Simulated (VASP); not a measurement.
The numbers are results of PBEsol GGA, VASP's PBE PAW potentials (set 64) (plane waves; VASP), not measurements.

VASP input:

KPOINTS:
```
Automatic mesh
0
Gamma
8 8 8
0 0 0
```

### INCAR
```
SYSTEM = Sb
PREC = Accurate
ENCUT = 480
EDIFF = 1E-7
NELM = 100
ALGO = Normal
LREAL = .FALSE.
LASPH = .TRUE.
ISMEAR = 0
SIGMA = 0.05
GGA = PS
LMAXMIX = 4
LWAVE = .FALSE.
LCHARG = .FALSE.
ISIF = 2
```

### POSCAR
```
Sb
1
    3.8948953511    -2.1661333619    -0.0274532492
    3.8948953511     2.1661333619    -0.0274532492
    2.7153105975     0.0000000000     3.5341454492
Sb
2
Direct
  0.2355449377   0.2355449377   0.2355449377
  0.7644550623   0.7644550623   0.7644550623
```

POTCAR, in this order: Sb (PBE.64 set). Program: vasp_std.

Output

File OSZICAR:
```
       N       E                     dE             d eps       ncg     rms          rms(c)
DAV:   1     0.371474700523E+02    0.37147E+02   -0.35528E+03  1170   0.823E+02
DAV:   2    -0.752978073064E+01   -0.44677E+02   -0.43433E+02  1671   0.121E+02
DAV:   3    -0.912371947544E+01   -0.15939E+01   -0.15893E+01  1414   0.287E+01
DAV:   4    -0.913694348657E+01   -0.13224E-01   -0.13221E-01  1440   0.301E+00
DAV:   5    -0.913704612010E+01   -0.10263E-03   -0.10263E-03  1372   0.273E-01    0.286E+00
DAV:   6    -0.912861286497E+01    0.84333E-02   -0.18092E-03  1296   0.323E-01    0.171E+00
DAV:   7    -0.912325244940E+01    0.53604E-02   -0.47958E-03  1204   0.511E-01    0.591E-02
DAV:   8    -0.912329189411E+01   -0.39445E-04   -0.84509E-05  1414   0.803E-02    0.131E-02
DAV:   9    -0.912329686332E+01   -0.49692E-05   -0.65319E-06  1282   0.202E-02    0.289E-03
DAV:  10    -0.912329679644E+01    0.66880E-07   -0.65220E-07  1414   0.551E-03
   1 F= -.91232968E+01 E0= -.91230375E+01  d E =-.518641E-03
```

OUTCAR:
```
------------------------ aborting loop because EDIFF is reached ----------------------------------------
  FORCE on cell =-STRESS in cart. coord.  units (eV):
  Direction    XX          YY          ZZ          XY          YZ          ZX
  --------------------------------------------------------------------------------------
  Total       -0.0565096     -0.0495948     -0.0503533      0.0000000      0.0000000     -0.0022901
  in kB       -1.5100513     -1.3252744     -1.3455429      0.0000000      0.0000000     -0.0611969
  external PRESSURE =      -1.3936229 kB  Pullay stress =       0.0000000 kB
  volume of cell :       59.96
      direct lattice vectors                 reciprocal lattice vectors
     3.894895351 -2.166133362 -0.027453249     0.127681702 -0.230826046 -0.098098815
     3.894895351  2.166133362 -0.027453249     0.127681702  0.230826046 -0.098098815
     2.715310597  0.000000000  3.534145449     0.001983663  0.000000000  0.281429769
 POSITION                                       TOTAL-FORCE (eV/Angst)
 -----------------------------------------------------------------------------------
      2.47442      0.00000      0.81952         0.000106      0.000000      0.000035
      8.03068      0.00000      2.65972        -0.000106      0.000000     -0.000035
 -----------------------------------------------------------------------------------
    total drift:                               -0.000000      0.000000     -0.000000
  FREE ENERGIE OF THE ION-ELECTRON SYSTEM (eV)
  ---------------------------------------------------
  free  energy   TOTEN  =        -9.1232967964 eV

  energy  without entropy=       -9.1227781550  energy(sigma->0) =       -9.12303748
```
(Selected blocks of OUTCAR.)

**OUTCAR**
```
 val. band max:        7.1770357609   @ k =   0.3750   0.2500   0.2500

 cond. band min:       7.2330064596   @ k =   0.3750   0.1250   0.1250


 Fermi energy:         7.2159008517

 k-point     1 :       0.0000    0.0000    0.0000
  band No.  band energies     occupation
      1      -5.5278      2.00000
      2       2.4485      2.00000
      3       5.2532      2.00000
      4       5.3732      2.00000
      5       5.3732      2.00000
      6       9.4724      0.00000
      7       9.9872      0.00000
      8       9.9872      0.00000
      9      12.1297      0.00000

 k-point     2 :       0.1250    0.0000   -0.0000
  band No.  band energies     occupation
      1      -5.3555      2.00000
      2       1.6853      2.00000
      3       5.2792      2.00000
      4       5.3539      2.00000
      5       5.7285      2.00000
      6       9.2499      0.00000
      7       9.5219      0.00000
      8       9.5244      0.00000
      9      11.6885      0.00000

 k-point     3 :       0.2500    0.0000   -0.0000
  band No.  band energies     occupation
      1      -4.8433      2.00000
      2       0.1926      2.00000
      3       5.3344      2.00000
      4       5.3373      2.00000
      5       6.2003      2.00000
      6       8.4555      0.00000
      7       8.5905      0.00000
      8       8.5974      0.00000
      9      12.0885      0.00000

 k-point     4 :       0.3750    0.0000    0.0000
  band No.  band energies     occupation
      1      -4.0113      2.00000
      2      -1.3624      2.00000
      3       5.3729      2.00000
      4       5.4825      2.00000
      5       6.5355      2.00000
      6       7.5679      0.00000
      7       7.7751      0.00000
      8       7.8172      0.00000
      9      13.4263      0.00000

 k-point     5 :       0.5000    0.0000   -0.0000
  band No.  band energies     occupation
      1      -3.1297      2.00000
      2      -2.5023      2.00000
      3       5.4096      2.00000
...
```

Unless said otherwise, spin-orbit coupling is left out, though it shifts the bands of the heavy elements here.

The crystal is Sb in the A7 structure. It was relaxed first. It is a semimetal in this run, with the sixth band partly filled: the printed "val. band max" and "cond. band min" are only the mesh levels next to the Fermi energy, and their difference is no band gap.
